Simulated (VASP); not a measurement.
Computed with PBEsol GGA, VASP's PBE PAW potentials (set 64) (plane waves; VASP).

The input files of a VASP run:

### INCAR
```
! general
SYSTEM   =  TeO2
PREC     =  Accurate
ENCUT    =  520   ! plane-wave cut-off (eV)
LREAL    =  F
LASPH    =  T   ! aspherical one-centre terms
ICHARG   =  11   ! fixed density

! electronic loop
EDIFF    =  1E-7   ! SCF stop (eV)
NELM     =  100   ! most electronic steps
ALGO     =  Normal   ! blocked Davidson
LMAXMIX  =  4

! smearing
ISMEAR   =  0   ! Gaussian
SIGMA    =  0.05   ! width (eV)

! functional
GGA      =  PS

! output
LWAVE    =  F
LCHARG   =  F
LORBIT   =  11
```

### POSCAR
```
TeO2
1
    4.8142841650     0.0000000000     0.0000000000
   -0.0000000000     4.8142841650     0.0000000000
    0.0000000000     0.0000000000     7.4405538349
Te O
4 8
Direct
  0.9829234472   0.9829234472   0.5000000000
  0.5170765528   0.4829234472   0.7500000000
  0.0170765528   0.0170765528   0.0000000000
  0.4829234472   0.5170765528   0.2500000000
  0.7503030480   0.8588889026   0.3065849131
  0.6411110974   0.2503030480   0.5565849131
  0.2496969520   0.1411110974   0.8065849131
  0.3588889026   0.7496969520   0.0565849131
  0.2503030480   0.6411110974   0.4434150869
  0.1411110974   0.2496969520   0.1934150869
  0.7496969520   0.3588889026   0.9434150869
  0.8588889026   0.7503030480   0.6934150869
```

File KPOINTS:
```
k-points along high-symmetry lines
10
Line-mode
Reciprocal
  0.000000   0.000000   0.000000 ! GAMMA
  0.000000   0.500000   0.000000 ! X

  0.000000   0.500000   0.000000 ! X
  0.500000   0.500000   0.000000 ! M

  0.500000   0.500000   0.000000 ! M
  0.000000   0.000000   0.000000 ! GAMMA

  0.000000   0.000000   0.000000 ! GAMMA
  0.000000   0.000000   0.500000 ! Z

  0.000000   0.000000   0.500000 ! Z
  0.000000   0.500000   0.500000 ! R

  0.000000   0.500000   0.500000 ! R
  0.500000   0.500000   0.500000 ! A

  0.500000   0.500000   0.500000 ! A
  0.000000   0.000000   0.500000 ! Z

  0.000000   0.500000   0.000000 ! X
  0.000000   0.500000   0.500000 ! R

  0.500000   0.500000   0.000000 ! M
  0.500000   0.500000   0.500000 ! A
```

POTCAR, in this order: Te O (PBE.64 set). Program: vasp_std. Read from the step before: CHGCAR.

Output of the run:

OSZICAR:
```
       N       E                     dE             d eps       ncg     rms          rms(c)
DAV:   1     0.465826593361E+03    0.46583E+03   -0.35335E+04  7740   0.152E+03
DAV:   2    -0.302175496728E+02   -0.49604E+03   -0.48692E+03  9942   0.299E+02
DAV:   3    -0.679429265912E+02   -0.37725E+02   -0.37397E+02  9096   0.904E+01
DAV:   4    -0.688845935799E+02   -0.94167E+00   -0.93765E+00 10680   0.140E+01
DAV:   5    -0.689001533358E+02   -0.15560E-01   -0.15545E-01  9279   0.190E+00
DAV:   6    -0.689007854050E+02   -0.63207E-03   -0.63190E-03 11005   0.336E-01
DAV:   7    -0.689007994611E+02   -0.14056E-04   -0.14054E-04  9245   0.515E-02
DAV:   8    -0.689008001126E+02   -0.65147E-06   -0.65133E-06 10290   0.953E-03
DAV:   9    -0.689008001418E+02   -0.29206E-07   -0.29170E-07  7555   0.198E-03
   1 F= -.68900800E+02 E0= -.68900800E+02  d E =-.293844E-11
```

**OUTCAR**
```
 val. band max:        5.0408643490   @ k =   0.0000   0.3889   0.0000

 cond. band min:       7.8900177560   @ k =   0.2778   0.2778   0.0000



 k-point     1 :       0.0000    0.0000    0.0000
  band No.  band energies     occupation
      1     -14.7414      2.00000
      2     -13.5247      2.00000
      3     -13.5247      2.00000
      4     -12.2688      2.00000
      5     -12.2688      2.00000
      6     -12.2443      2.00000
      7     -12.2016      2.00000
      8     -12.1022      2.00000
      9      -6.7836      2.00000
     10      -5.3997      2.00000
     11      -5.3997      2.00000
     12      -1.6231      2.00000
     13      -1.3658      2.00000
     14      -0.3992      2.00000
     15      -0.1447      2.00000
     16      -0.1447      2.00000
     17       0.2141      2.00000
     18       0.3257      2.00000
     19       0.6429      2.00000
     20       0.6429      2.00000
     21       1.9083      2.00000
     22       1.9120      2.00000
     23       2.0490      2.00000
     24       2.0490      2.00000
     25       2.3197      2.00000
     26       2.9452      2.00000
     27       2.9452      2.00000
     28       3.1343      2.00000
     29       3.3223      2.00000
     30       3.6052      2.00000
     31       3.8041      2.00000
     32       3.8041      2.00000
     33       4.0521      2.00000
     34       4.0521      2.00000
     35       4.3561      2.00000
     36       4.7049      2.00000
     37       8.2323      0.00000
     38       9.1767      0.00000
     39       9.1767      0.00000
     40       9.7369      0.00000
     41      10.3657      0.00000
     42      10.3665      0.00000
     43      10.7442      0.00000

 k-point     2 :       0.0000    0.0556    0.0000
  band No.  band energies     occupation
      1     -14.7320      2.00000
      2     -13.5275      2.00000
      3     -13.5169      2.00000
      4     -12.3565      2.00000
      5     -12.2857      2.00000
      6     -12.2414      2.00000
...
```

The density is held fixed in this step, so its total energy and stress have no physical meaning. Unless said otherwise, spin-orbit coupling is left out, though it shifts the bands of the heavy elements here.

The structure comes from a computed database's TeO2 entry (P4_12_12); how it stands against other phases isn't given here. It was relaxed first.
